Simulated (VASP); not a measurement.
Method: PBE GGA, VASP's PBE PAW potentials (set 64) (plane waves; VASP).

Input for VASP

KPOINTS:
```
K-points
0
G
5 5 1
```

POSCAR:
```
Pd16CO
1.0
  5.5764177466   0.0000000000   0.0000000000
  0.0000000000   5.5764177466   0.0000000000
  0.0000000000   0.0000000000  20.1058707861
Pd C O
16 1 1
Cartesian
  1.3941044366   1.3941044366   7.1038837140
  4.1823133099   1.3941044366   7.1468087770
  1.3941044366   4.1823133099   7.1468087770
  4.1823133099   4.1823133099   7.0885953284
  5.5585518856   5.5585518856   9.0812458310
  2.8060747343   5.5585518856   9.0812458310
  5.5585518856   2.8060747343   9.0812458310
  2.8060747343   2.8060747343   9.0812458310
  1.3941044366   1.3941044366  10.9957333214
  4.1823133099   1.3941044366  11.0456830117
  1.3941044366   4.1823133099  11.0456830117
  4.1823133099   4.1823133099  11.1551843914
  0.0357825131   0.0357825131  13.0651668959
  2.7524263602   0.0357825131  13.0651668959
  0.0357825131   2.7524263602  13.0651668959
  2.7524263602   2.7524263602  13.0651668959
  1.3941044366   1.3941044366  14.0730190119
  1.3941044366   1.3941044366  15.2715541407
```

### INCAR
```
SYSTEM = Pd16CO
PREC = Normal; ENCUT = 400; LREAL = .False.
LASPH = .True.
EDIFF = 1E-6; NELM = 100; NELMIN = 4
ALGO = Normal; LMAXMIX = 4
ISMEAR = 1; SIGMA = 0.1
GGA = PE
LWAVE = .False.; LCHARG = .False.; LORBIT = 11
LVHAR = .True.
DIPOL = 0.5 0.5 0.5
LDIPOL = .True.; IDIPOL = 3
```

POTCAR, in this order: Pd C O (PBE.64 set). Program: vasp_std. Read from the step before: WAVECAR.

The resulting files:

OSZICAR:
```
       N       E                     dE             d eps       ncg     rms          rms(c)
DAV:   1    -0.942329496616E+02   -0.94233E+02   -0.11136E-01  1826   0.146E+00    0.182E+00
DAV:   2    -0.985959636014E+02   -0.43630E+01   -0.12099E+01  1808   0.203E+01    0.160E+01
DAV:   3    -0.942641622573E+02    0.43318E+01   -0.52407E+00  1688   0.146E+01    0.298E+00
DAV:   4    -0.942010161075E+02    0.63146E-01   -0.28167E-01  1356   0.234E+00    0.846E-01
DAV:   5    -0.941980841012E+02    0.29320E-02   -0.25187E-02  1344   0.667E-01    0.395E-01
DAV:   6    -0.941968236809E+02    0.12604E-02   -0.63270E-03  1360   0.431E-01    0.166E-01
DAV:   7    -0.941967596638E+02    0.64017E-04   -0.12069E-03  1328   0.170E-01    0.913E-02
DAV:   8    -0.941967563735E+02    0.32904E-05   -0.50622E-04  1328   0.122E-01    0.801E-02
DAV:   9    -0.941967563027E+02    0.70742E-07   -0.11590E-04  1342   0.635E-02    0.746E-02
DAV:  10    -0.941967426878E+02    0.13615E-04   -0.69055E-05  1310   0.447E-02    0.539E-02
DAV:  11    -0.941967243656E+02    0.18322E-04   -0.94909E-05  1334   0.501E-02    0.134E-02
DAV:  12    -0.941967259585E+02   -0.15928E-05   -0.12248E-05  1336   0.214E-02    0.809E-03
DAV:  13    -0.941967270402E+02   -0.10817E-05   -0.28373E-06   758   0.104E-02    0.308E-03
DAV:  14    -0.941967293047E+02   -0.22645E-05   -0.79958E-07   798   0.395E-03    0.267E-03
DAV:  15    -0.941967295881E+02   -0.28339E-06   -0.20691E-07   720   0.230E-03
   1 F= -.94196730E+02 E0= -.94185414E+02  d E =-.339476E-01
```

OUTCAR:
```
------------------------ aborting loop because EDIFF is reached ----------------------------------------
  FORCE on cell =-STRESS in cart. coord.  units (eV):
  Direction    XX          YY          ZZ          XY          YZ          ZX
  --------------------------------------------------------------------------------------
  Total      -10.4978279    -10.4978279     -1.6079696      0.0000000      0.0000000     -0.0000000
  in kB      -26.9015028    -26.9015028     -4.1205476      0.0000000      0.0000000     -0.0000000
  external PRESSURE =     -19.3078511 kB  Pullay stress =       0.0000000 kB
  volume of cell :      625.22
      direct lattice vectors                 reciprocal lattice vectors
     5.576417747  0.000000000  0.000000000     0.179326594  0.000000000  0.000000000
     0.000000000  5.576417747  0.000000000     0.000000000  0.179326594  0.000000000
     0.000000000  0.000000000 20.105870786     0.000000000  0.000000000  0.049736717
 POSITION                                       TOTAL-FORCE (eV/Angst)
 -----------------------------------------------------------------------------------
      1.39410      1.39410      7.10388         0.000000      0.000000      0.139364
      4.18231      1.39410      7.14681         0.000000      0.000000      0.089659
      1.39410      4.18231      7.14681         0.000000      0.000000      0.089659
      4.18231      4.18231      7.08860         0.000000      0.000000      0.036960
      5.55855      5.55855      9.08125         0.080041      0.080041     -0.028846
      2.80607      5.55855      9.08125        -0.080041      0.080041     -0.028846
      5.55855      2.80607      9.08125         0.080041     -0.080041     -0.028846
      2.80607      2.80607      9.08125        -0.080041     -0.080041     -0.028846
      1.39410      1.39410     10.99573         0.000000      0.000000     -0.027483
      4.18231      1.39410     11.04568         0.000000      0.000000     -0.039289
      1.39410      4.18231     11.04568         0.000000      0.000000     -0.039289
      4.18231      4.18231     11.15518         0.000000      0.000000     -0.102043
      0.03578      0.03578     13.06517        -0.121864     -0.121864     -0.088744
      2.75243      0.03578     13.06517         0.121864     -0.121864     -0.088744
      0.03578      2.75243     13.06517        -0.121864      0.121864     -0.088744
      2.75243      2.75243     13.06517         0.121864      0.121864     -0.088744
      1.39410      1.39410     14.07302         0.000000      0.000000     -0.368148
      1.39410      1.39410     15.27155         0.000000      0.000000      0.690968
 -----------------------------------------------------------------------------------
    total drift:                                0.000000      0.000000     -0.010534
  FREE ENERGIE OF THE ION-ELECTRON SYSTEM (eV)
  ---------------------------------------------------
  free  energy   TOTEN  =       -94.1967295881 eV

  energy  without entropy=      -94.1627819780  energy(sigma->0) =      -94.18541372

 total charge

# of ion       s       p       d       tot
------------------------------------------
    1        0.410   0.273   8.526   9.209
    2        0.437   0.289   8.506   9.232
    3        0.437   0.289   8.506   9.232
    4        0.429   0.278   8.517   9.224
    5        0.465   0.437   8.447   9.349
    6        0.465   0.437   8.447   9.349
    7        0.465   0.437   8.447   9.349
    8        0.465   0.437   8.447   9.349
    9        0.450   0.429   8.466   9.345
   10        0.462   0.425   8.446   9.333
   11        0.462   0.425   8.446   9.333
   12        0.466   0.414   8.475   9.355
   13        0.435   0.360   8.555   9.350
   14        0.435   0.360   8.555   9.350
   15        0.435   0.360   8.555   9.350
   16        0.435   0.360   8.555   9.350
   17        0.898   1.561   0.000   2.459
   18        1.637   3.501   0.000   5.138
--------------------------------------------------
tot          9.687  11.074 135.895 156.656
```
(Selected blocks of OUTCAR.)

This is a single-point run with the atoms held fixed, at a geometry that is not relaxed at these settings: forces of up to 0.69 eV/Å remain.  At this cut-off the stress carries a Pulay error, which pulls relaxed volumes low.

The cell is a thin slab with vacuum, built from Pd (fcc): (100) face, CO adsorbed.
